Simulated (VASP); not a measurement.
Computed with r2SCAN meta-GGA, VASP's PBE PAW potentials (set 64) (plane waves; VASP).

A VASP calculation is set up with these files.

### INCAR
```
SYSTEM = Mn3Ge
PREC = Accurate
ENCUT = 400
EDIFF = 1E-7
NELM = 100
ALGO = Normal
LREAL = .FALSE.
LASPH = .TRUE.
ISMEAR = -5
METAGGA = R2SCAN
LMIXTAU = .TRUE.
LMAXMIX = 4
ISPIN = 2
LORBIT = 11
LWAVE = .FALSE.
LCHARG = .FALSE.
NEDOS = 601
ISIF = 2
LEFG = .TRUE.
```

### POSCAR
```
Mn3Ge
2.876540
  0.0000000000   1.0000000499   1.0000000499
  1.0000000499   0.0000000000   1.0000000499
  1.0000000499   1.0000000499   0.0000000000
Mn Ge
3 1
direct
  0.2500000000   0.2500000000   0.2500000000
  0.7500000000   0.7500000000   0.7500000000
  0.5000000000   0.5000000000   0.5000000000
  0.0000000000   0.0000000000   0.0000000000
```

File KPOINTS:
```
K-points
0
G
 10 10 10
0 0 0
```

### KPOINTS_OPT
```
k-points along high-symmetry lines
10
Line-mode
Reciprocal
  0.000000   0.000000   0.000000 ! GAMMA
  0.500000   0.000000   0.500000 ! X

  0.500000   0.000000   0.500000 ! X
  0.625000   0.250000   0.625000 ! U

  0.375000   0.375000   0.750000 ! K
  0.000000   0.000000   0.000000 ! GAMMA

  0.000000   0.000000   0.000000 ! GAMMA
  0.500000   0.500000   0.500000 ! L

  0.500000   0.500000   0.500000 ! L
  0.500000   0.250000   0.750000 ! W

  0.500000   0.250000   0.750000 ! W
  0.500000   0.000000   0.500000 ! X
```

POTCAR, in this order: Mn_pv Ge_d (PBE.64 set). Program: vasp_std. The INCAR's line for the spin-polarised start is left out here.

Output of the run:

OSZICAR:
```
       N       E                     dE             d eps       ncg     rms          rms(c)
DAV:   1     0.523524253516E+03    0.52352E+03   -0.26072E+04  6756   0.330E+03
DAV:   2    -0.728354162399E+01   -0.53081E+03   -0.52129E+03  5828   0.738E+02
DAV:   3    -0.673347771631E+02   -0.60051E+02   -0.59249E+02  6496   0.208E+02
DAV:   4    -0.702263094253E+02   -0.28915E+01   -0.28325E+01  6991   0.460E+01
DAV:   5    -0.702912169195E+02   -0.64907E-01   -0.64846E-01  6892   0.786E+00    0.248E+01
DAV:   6    -0.591590504661E+02    0.11132E+02   -0.80604E+01  6987   0.768E+01    0.156E+01
DAV:   7    -0.586387804355E+02    0.52027E+00   -0.13111E+01  6697   0.324E+01    0.886E+00
DAV:   8    -0.582712060879E+02    0.36757E+00   -0.27548E+00  7278   0.172E+01    0.508E+00
DAV:   9    -0.583116602723E+02   -0.40454E-01   -0.31458E-01  6653   0.446E+00    0.253E+00
DAV:  10    -0.583102134601E+02    0.14468E-02   -0.71604E-02  7232   0.190E+00    0.868E-01
DAV:  11    -0.583106208707E+02   -0.40741E-03   -0.13796E-02  6594   0.101E+00    0.251E-01
DAV:  12    -0.583113643854E+02   -0.74351E-03   -0.26781E-03  7240   0.397E-01    0.120E-01
DAV:  13    -0.583114373334E+02   -0.72948E-04   -0.24549E-04  6636   0.115E-01    0.503E-02
DAV:  14    -0.583114244925E+02    0.12841E-04   -0.68545E-05  7245   0.748E-02    0.271E-02
DAV:  15    -0.583114266780E+02   -0.21854E-05   -0.15629E-05  6431   0.375E-02    0.924E-03
DAV:  16    -0.583114226530E+02    0.40250E-05   -0.20619E-06  6990   0.134E-02    0.310E-03
DAV:  17    -0.583114202677E+02    0.23853E-05   -0.24772E-07  4437   0.582E-03    0.161E-03
DAV:  18    -0.583114201597E+02    0.10800E-06   -0.11590E-07  3671   0.301E-03    0.574E-04
DAV:  19    -0.583114199502E+02    0.20948E-06   -0.38377E-08  3236   0.213E-03    0.257E-04
DAV:  20    -0.583114198027E+02    0.14746E-06   -0.11241E-08  3166   0.778E-04    0.162E-04
DAV:  21    -0.583114197741E+02    0.28667E-07   -0.35243E-09  3131   0.478E-04
   1 F= -.58311420E+02 E0= -.58311420E+02  d E =0.000000E+00  mag=     1.0000
       N       E                     dE             ncg
       N       E                     dE             ncg
```

File OUTCAR:
```
------------------------ aborting loop because EDIFF is reached ----------------------------------------
  FORCE on cell =-STRESS in cart. coord.  units (eV):
  Direction    XX          YY          ZZ          XY          YZ          ZX
  --------------------------------------------------------------------------------------
  Total       -0.0316732     -0.0316732     -0.0316732      0.0000000      0.0000000      0.0000000
  in kB       -1.0660104     -1.0660104     -1.0660104      0.0000000      0.0000000      0.0000000
  external PRESSURE =      -1.0660104 kB  Pullay stress =       0.0000000 kB
  volume of cell :       47.60
      direct lattice vectors                 reciprocal lattice vectors
     0.000000000  2.876540143  2.876540143    -0.173819928  0.173819928  0.173819928
     2.876540143  0.000000000  2.876540143     0.173819928 -0.173819928  0.173819928
     2.876540143  2.876540143  0.000000000     0.173819928  0.173819928 -0.173819928
 POSITION                                       TOTAL-FORCE (eV/Angst)
 -----------------------------------------------------------------------------------
      1.43827      1.43827      1.43827         0.000000      0.000000     -0.000000
      4.31481      4.31481      4.31481        -0.000000     -0.000000      0.000000
      2.87654      2.87654      2.87654         0.000000      0.000000      0.000000
      0.00000      0.00000      0.00000         0.000000      0.000000      0.000000
 -----------------------------------------------------------------------------------
    total drift:                                0.000000      0.000000      0.000000
  FREE ENERGIE OF THE ION-ELECTRON SYSTEM (eV)
  ---------------------------------------------------
  free  energy   TOTEN  =       -58.3114197741 eV

  energy  without entropy=      -58.3114197741  energy(sigma->0) =      -58.31141977

 total charge

# of ion       s       p       d       tot
------------------------------------------
    1        0.347   6.349   5.223  11.918
    2        0.347   6.349   5.223  11.918
    3        0.397   6.345   5.048  11.790
    4        1.057   1.386  10.138  12.581
--------------------------------------------------
tot          2.147  20.429  25.632  48.208

 magnetization (x)

# of ion       s       p       d       tot
------------------------------------------
    1       -0.013  -0.028  -1.229  -1.270
    2       -0.013  -0.028  -1.229  -1.270
    3        0.046   0.049   3.311   3.406
    4        0.036   0.071  -0.017   0.091
--------------------------------------------------
tot          0.057   0.063   0.836   0.956

 Electric field gradients after diagonalization (V/A^2)
 (convention: |V_zz| > |V_xx| > |V_yy|)
----------------------------------------------------------------------
 ion       V_xx      V_yy      V_zz     asymmetry (V_yy - V_xx)/ V_zz
----------------------------------------------------------------------
   1       0.001     0.001    -0.002       0.000
   2       0.001     0.001    -0.002       0.000
   3       0.001     0.001    -0.002       0.000
   4       0.005     0.005    -0.011       0.000
```
(Selected blocks of OUTCAR.)

The run starts from a ferrimagnetic order, with the first two Mn opposite to the third. All sites have cubic symmetry, so their electric field gradients are zero; the small values printed are numerical noise. For a metal the tetrahedron method with Blöchl corrections gives inexact stress and forces.

The structure comes from a computed database's Mn3Ge entry (Fm-3m); how it stands against other phases isn't given here. It was relaxed first.
